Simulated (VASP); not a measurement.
# ScCd3 (P6_3/mmc) in VASP: single point with PBEsol

Aim: the single point of ScCd3 with PBEsol.

Everything below comes from runs of VASP 6.6.1. Logs are shortened: lines on timing, memory, paths and dates and some standing lists are left out, and cuts for length are marked.

### Step 1. The cell of the first run

Symmetry: P6_3/mmc, No. 194, hexagonal system. Conventional cell: a = 6.259 Å, b = 6.259 Å, c = 4.814 Å, α = 90.00°, β = 90.00°, γ = 120.00°. Sc (site symmetry -6m2) has 12 Cd at 3.01 to 3.13 Å within 4.0 Å. Within 4.0 Å of Cd (site symmetry mm2) lie 8 Cd at 3.01 to 3.13 Å and 4 Sc at 3.01 to 3.13 Å.

### Step 2. Single point, PBEsol

INCAR

```
  PREC = Accurate
  ENCUT = 520
  EDIFF = 1E-7
  ISMEAR = 0
  SIGMA = 0.05
  LREAL = False
  LASPH = True
  NELM = 60
  ALGO = Fast
  ISIF = 2
  LWAVE = False
  LCHARG = False
  GGA = PS
  NBANDS = 57
```

KPOINTS

```
regular mesh
0
Gamma
  4 4 6
```

POSCAR

```
ScCd3
1.0
    6.2591075105      0.0000000000      0.0000000000
   -3.1295537552      5.4205461091      0.0000000000
    0.0000000000      0.0000000000      4.8137001370
Sc Cd
2 6
Direct
    0.3333333333      0.6666666667      0.2500000000
    0.6666666667      0.3333333333      0.7500000000
    0.8334542542      0.6669085084      0.2500000000
    0.1665457458      0.8334542542      0.7500000000
    0.3330914916      0.1665457458      0.2500000000
    0.1665457458      0.3330914916      0.7500000000
    0.8334542542      0.1665457458      0.2500000000
    0.6669085084      0.8334542542      0.7500000000
```

Potentials or basis: VASP PAW PBE potentials, release 64 (Sc_sv, Cd).

On the command line:

```
cat potpaw_PBE.64/Sc_sv/POTCAR potpaw_PBE.64/Cd/POTCAR > POTCAR
mpirun -np 1 vasp_std > vasp.out
```

OUTCAR:

```text
PREC = Accurate
   ENCUT = 520
   EDIFF = 1E-7
   ISMEAR = 0
   LREAL = False
   LASPH = True
   NELM = 60
   ISIF = 2
   GGA = PS

 ion  position               nearest neighbor table
   1  0.333  0.667  0.250-   4 3.01   4 3.01   6 3.01   6 3.01   8 3.01   8 3.01   5 3.13   3 3.13
                             7 3.13   7 3.13   5 3.13   3 3.13
   2  0.667  0.333  0.750-   7 3.01   7 3.01   3 3.01   3 3.01   5 3.01   5 3.01   8 3.13   6 3.13
                             4 3.13   4 3.13   8 3.13   6 3.13
   3  0.833  0.667  0.250-   8 3.01   8 3.01   4 3.01   4 3.01   2 3.01   2 3.01   7 3.13   5 3.13
                             1 3.13   1 3.13   7 3.13   5 3.13
   4  0.167  0.833  0.750-   5 3.01   5 3.01   3 3.01   3 3.01   1 3.01   1 3.01   6 3.13   8 3.13
                             2 3.13   2 3.13   6 3.13   8 3.13
   5  0.333  0.167  0.250-   6 3.01   6 3.01   4 3.01   4 3.01   2 3.01   2 3.01   7 3.13   3 3.13
                             1 3.13   1 3.13   7 3.13   3 3.13
   6  0.167  0.333  0.750-   5 3.01   5 3.01   7 3.01   7 3.01   1 3.01   1 3.01   4 3.13   8 3.13
                             2 3.13   2 3.13   4 3.13   8 3.13
   7  0.833  0.167  0.250-   8 3.01   8 3.01   6 3.01   6 3.01   2 3.01   2 3.01   3 3.13   5 3.13
                             1 3.13   1 3.13   3 3.13   5 3.13
   8  0.667  0.833  0.750-   3 3.01   3 3.01   7 3.01   7 3.01   1 3.01   1 3.01   4 3.13   6 3.13
                             2 3.13   2 3.13   4 3.13   6 3.13

  LATTYP: Found a hexagonal cell.
 ALAT       =     6.2591075105
 C/A-ratio  =     0.7690713299

  Lattice vectors:

 A1 = (   6.2591075105,   0.0000000000,   0.0000000000)
 A2 = (  -3.1295537552,   5.4205461091,   0.0000000000)
 A3 = (   0.0000000000,   0.0000000000,   4.8137001370)

Analysis of symmetry for initial positions (statically):
=====================================================================
 Subroutine PRICEL returns:
 Original cell was already a primitive cell.

 Routine SETGRP: Setting up the symmetry group for a
 hexagonal supercell.

 Subroutine GETGRP returns: Found 24 space group operations
 (whereof 12 operations were pure point group operations)
 out of a pool of 24 trial point group operations.

The static configuration has the point symmetry D_3d.
 The point group associated with its full space group is D_6h.

Analysis of symmetry for dynamics (positions and initial velocities):
=====================================================================
 Subroutine PRICEL returns:
 Original cell was already a primitive cell.

 Routine SETGRP: Setting up the symmetry group for a
 hexagonal supercell.

 Subroutine GETGRP returns: Found 24 space group operations
 (whereof 12 operations were pure point group operations)
 out of a pool of 24 trial point group operations.

The dynamic configuration has the point symmetry D_3d.
 The point group associated with its full space group is D_6h.

 Subroutine INISYM returns: Found 24 space group operations
 (whereof 12 operations are pure point group operations),
 and found     1 'primitive' translations

----------------------------------------------------------------------------------------

                                     Primitive cell

  volume of cell :     163.3182

  direct lattice vectors                    reciprocal lattice vectors
     6.259107510  0.000000000  0.000000000     0.159767187  0.092241628  0.000000000
    -3.129553755  5.420546109  0.000000000     0.000000000  0.184483257  0.000000000
     0.000000000  0.000000000  4.813700137     0.000000000  0.000000000  0.207740402

  length of vectors
     6.259107510  6.259107510  4.813700137     0.184483257  0.184483257  0.207740402

  position of ions in fractional coordinates (direct lattice)
     0.333333333  0.666666667  0.250000000
     0.666666667  0.333333333  0.750000000
     0.833454254  0.666908508  0.250000000
     0.166545746  0.833454254  0.750000000
     0.333091492  0.166545746  0.250000000
     0.166545746  0.333091492  0.750000000
     0.833454254  0.166545746  0.250000000
     0.666908508  0.833454254  0.750000000

  ion indices of the primitive-cell ions
   primitive index   ion index
                 1           1
                 2           2
                 3           3
                 4           4
                 5           5
                 6           6
                 7           7
                 8           8

----------------------------------------------------------------------------------------

 KPOINTS: regular mesh

Automatic generation of k-mesh.
 Grid dimensions read from file:
 generate k-points for:    4    4    6

 Generating k-lattice:

  Cartesian coordinates                     Fractional coordinates (reciprocal lattice)
     0.039941797  0.023060407  0.000000000     0.250000000  0.000000000  0.000000000
     0.000000000  0.046120814  0.000000000     0.000000000  0.250000000  0.000000000
     0.000000000  0.000000000  0.034623400     0.000000000  0.000000000  0.166666667

  Length of vectors
     0.046120814  0.046120814  0.034623400

  Shift w.r.t. Gamma in fractional coordinates (k-lattice)
     0.000000000  0.000000000  0.000000000

 Subroutine IBZKPT returns following result:
 ===========================================

 Found     16 irreducible k-points:

 Following reciprocal coordinates:
            Coordinates               Weight
  0.000000  0.000000  0.000000      1.000000
  0.250000 -0.000000  0.000000      6.000000
  0.500000 -0.000000  0.000000      3.000000
  0.250000  0.250000  0.000000      6.000000
  0.000000  0.000000  0.166667      2.000000
  0.250000 -0.000000  0.166667     12.000000
[... 8 lines left out ...]
  0.500000 -0.000000  0.500000      3.000000
  0.250000  0.250000  0.500000      6.000000
   k-points           NKPTS =     16   k-points in BZ     NKDIM =     16   number of bands    NBANDS=     57
   number of dos      NEDOS =    301   number of ions     NIONS =      8
   total plane-waves  NPLWV =  82944
   dimension x,y,z NGX =    48 NGY =   48 NGZ =   36
   dimension x,y,z NGXF=    96 NGYF=   96 NGZF=   72
   ions per type =               2   6
   NGX,Y,Z   is equivalent  to a cutoff of  12.75, 12.75, 12.43 a.u.
   NGXF,Y,Z  is equivalent  to a cutoff of  25.50, 25.50, 24.87 a.u.
 SYSTEM =  unknown system
   PREC   = accura    normal or accurate (medium, high low for compatibility)
   ISTART =      0    job   : 0-new  1-cont  2-samecut
   ICHARG =      2    charge: 1-file 2-atom 10-const
   ISPIN  =      1    spin polarized calculation?
   LNONCOLLINEAR =      F non collinear calculations
   LSORBIT =      F    spin-orbit coupling
   LASPH  =      T    aspherical Exc in radial PAW
   ENCUT  =  520.0 eV  38.22 Ry    6.18 a.u.  11.64 11.64  8.95*2*pi/ulx,y,z
   NELM   =     60;   NELMIN=  2; NELMDL= -5     # of ELM steps
   EDIFF  = 0.1E-06   stopping-criterion for ELM
   LREAL  =      F    real-space projection
   EDIFFG = 0.1E-05   stopping-criterion for IOM
   NSW    =      0    number of steps for IOM
   IBRION =     -1    ionic relax: 0-MD 1-quasi-New 2-CG
   NFREE  =      0    steps in history (QN), initial steepest desc. (CG)
   ISIF   =      2    stress and relaxation
   ISYM   =      2    0-nonsym 1-usesym 2-fastsym
   POTIM  = 0.5000    time-step for ionic-motion
   TEBEG  =    0.0;   TEEND  =   0.0 temperature during run
   PSTRESS=    0.0 pullay stress
   NELECT =      94.0000    total number of electrons
   NUPDOWN=      -1.0000    fix difference up-down
   EMIN   =  10.00;   EMAX   =-10.00  energy-range for DOS
   EFERMI =   0.00;   METHOD = LEGACY
   ISMEAR =     0;   SIGMA  =   0.05  broadening in eV -4-tet -1-fermi 0-gaus
   EFERMI_NEDOS =   21; number of points for ismear=-14 and -15
   IALGO  =     68    algorithm
   IMIX   =      4    mixing-type and parameters
     AMIX     =   0.40;   BMIX     =  1.00
     AMIX_MAG =   1.60;   BMIX_MAG =  1.00
  volume/ion in A,a.u.               =      20.41       137.77
  Fermi-wavevector in a.u.,A,eV,Ry     =   1.361777  2.573385 25.231137  1.854436
  Thomas-Fermi vector in A             =   2.488324
   LORBIT       =      0    0 simple, 1 ext, 2 COOP (PROOUT), +10 PAW based schemes
   GGA     = PS    functional components
   LHFCALC =     F    Hartree Fock is set to
   AEXX    =    0.0000 exact exchange contribution
   IVDW    =     0    specifies the selected vdW correction
   LEPSILON=     F    determine dielectric tensor
   LRPA    =     F    only Hartree local field effects (RPA)
 non-spin polarized calculation
 RMM-DIIS sequential band-by-band and
 Gauss-broadening in eV      SIGMA  =   0.05
  energy-cutoff  :      520.00
  volume of cell :      163.32
 maximum number of plane-waves:      4422
 NGX is ok and might be reduce to    48
   NGX = 23   NGY = 23   NGZ = 17

 number of electron      93.9999988 magnetization

 Free energy of the ion-electron system (eV)
  ---------------------------------------------------
  ext. energy  EPLUGINS =         0.00000000
  ---------------------------------------------------
  free energy    TOTEN  =       -22.48602985 eV

  energy without entropy =      -22.47650358  energy(sigma->0) =      -22.48126671

 E-fermi :   3.5333     XC(G=0): -11.3365

 val. band max:        3.5111137443   @ k =   0.5000  -0.0000   0.3333
 cond. band min:       3.5357369320   @ k =   0.5000  -0.0000   0.0000
 fundamental gap:      0.0246231877
 Fermi energy:         3.5333052616

 k-point     1 :       0.0000    0.0000    0.0000
  band No.  band energies     occupation
      1     -46.1424      2.00000
      2     -46.1411      2.00000
      3     -24.9411      2.00000
      4     -24.9323      2.00000
      5     -24.8597      2.00000
      6     -24.8597      2.00000
[... 49 lines left out ...]
     56       6.0096      0.00000
     57       7.0298      0.00000

 k-point     2 :       0.2500   -0.0000    0.0000
  band No.  band energies     occupation
      1     -46.1422      2.00000
      2     -46.1413      2.00000
      3     -24.9399      2.00000
      4     -24.9335      2.00000
      5     -24.8605      2.00000
      6     -24.8595      2.00000
[... 49 lines left out ...]
     56       6.4476      0.00000
     57       7.1240      0.00000

 k-point     3 :       0.5000   -0.0000    0.0000
  band No.  band energies     occupation
      1     -46.1419      2.00000
      2     -46.1415      2.00000
      3     -24.9382      2.00000
      4     -24.9353      2.00000
      5     -24.8613      2.00000
      6     -24.8590      2.00000
[... 714 lines left out ...]
      1     -46.1416      2.00000
      2     -46.1416      2.00000
      3     -24.9406      2.00000
      4     -24.9406      2.00000
      5     -24.8553      2.00000
      6     -24.8553      2.00000
[... 49 lines left out ...]
     56       5.7202      0.00000
     57       7.4970      0.00000

 k-point    16 :       0.2500    0.2500    0.5000
  band No.  band energies     occupation
      1     -46.1416      2.00000
      2     -46.1416      2.00000
      3     -24.9406      2.00000
      4     -24.9406      2.00000
      5     -24.8552      2.00000
      6     -24.8552      2.00000
[... 49 lines left out ...]
     56       6.1583      0.00000
     57       6.8832      0.00000

------------------------ aborting loop because EDIFF is reached ----------------------------------------

  FORCE on cell =-STRESS in cart. coord.  units (eV):
  Direction    XX          YY          ZZ          XY          YZ          ZX
  --------------------------------------------------------------------------------------
  -------------------------------------------------------------------------------------
  Total        0.3189767      0.3189767      0.3687225      0.0000000     -0.0000000     -0.0000000
  in kB        3.1292122      3.1292122      3.6172265      0.0000000     -0.0000000     -0.0000000
  external PRESSURE =       3.2918836 kB  Pullay stress =       0.0000000 kB

 VOLUME and BASIS-vectors are now :
 -----------------------------------------------------------------------------
  energy-cutoff  :      520.00
  volume of cell :      163.32
      direct lattice vectors                 reciprocal lattice vectors
     6.259107510  0.000000000  0.000000000     0.159767187  0.092241628  0.000000000
    -3.129553755  5.420546109  0.000000000     0.000000000  0.184483257  0.000000000
     0.000000000  0.000000000  4.813700137     0.000000000  0.000000000  0.207740402

 POSITION                                       TOTAL-FORCE (eV/Angst)
 -----------------------------------------------------------------------------------
     -0.00000      3.61370      1.20343        -0.000000      0.000000      0.000000
      3.12955      1.80685      3.61028        -0.000000      0.000000      0.000000
      3.12955      3.61501      1.20343        -0.000000     -0.005339     -0.000000
     -1.56591      4.51778      3.61028         0.004624     -0.002670     -0.000000
      1.56364      0.90277      1.20343         0.004624      0.002670      0.000000
      0.00000      1.80554      3.61028         0.000000      0.005339      0.000000
      4.69547      0.90277      1.20343        -0.004624      0.002670      0.000000
      1.56591      4.51778      3.61028        -0.004624     -0.002670      0.000000
 -----------------------------------------------------------------------------------
    total drift:                                0.000000     -0.000000      0.000000

  FREE ENERGIE OF THE ION-ELECTRON SYSTEM (eV)
  ---------------------------------------------------
  free  energy   TOTEN  =       -22.4860298478 eV

  energy  without entropy=      -22.4765035820  energy(sigma->0) =      -22.48126671
```

Run time: 2.1 min. Hardware: 1 thread of Intel Xeon 6975P-C (Granite Rapids), shared host; peak memory 0.34 GiB.

Results:

| Quantity | Value |
| --- | --- |
| Free energy | -22.4860 eV |
| Pressure | 0.3 GPa |
| Largest force | 0.005 eV/Å |
| Band gap on the k mesh | zero (bands 47 and 48 overlap by 1.94 eV) |

Forces in eV/Å, atoms in the order of the input:
```
Sc   0.000  0.000  0.000
Sc   0.000  0.000  0.000
Cd   0.000 -0.005  0.000
Cd   0.005 -0.003  0.000
Cd   0.005  0.003  0.000
Cd   0.000  0.005  0.000
Cd  -0.005  0.003  0.000
Cd  -0.005 -0.003  0.000
```

Caveat: the PAW data sets were made with another functional, which shifts forces and pressure a little.
